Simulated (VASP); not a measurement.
InP (zinc blende): the formation energy from VASP (plane waves, PAW) at several levels of theory. The references are body-centred tetragonal indium and black phosphorus (not white) at the same level; no temperature or zero-point terms are added.   Black phosphorus consists of weakly bound layers, whose distances and binding are unreliable without a dispersion term; this carries over to the formation energies.

| level | formation energy (eV/atom) |
|---|---|
| LDA | -0.212 |
| PBE | -0.236 |
| PBEsol | -0.203 |
| r2SCAN | -0.372 |

The cell of the LDA run:

```
InP
1.0
    0.00000     2.91442     2.91442
    2.91442     0.00000     2.91442
    2.91442     2.91442     0.00000
In P
1 1
Direct
  0.00000   0.00000   0.00000
  0.25000   0.25000   0.25000
```

Only levels that ran to the end are used. Left out are those held back, those with too coarse a band path, GW runs whose mesh misses a band edge, hybrids' fits of cells that aren't cubic and levels without matching references; a question may draw on a part of the rest.
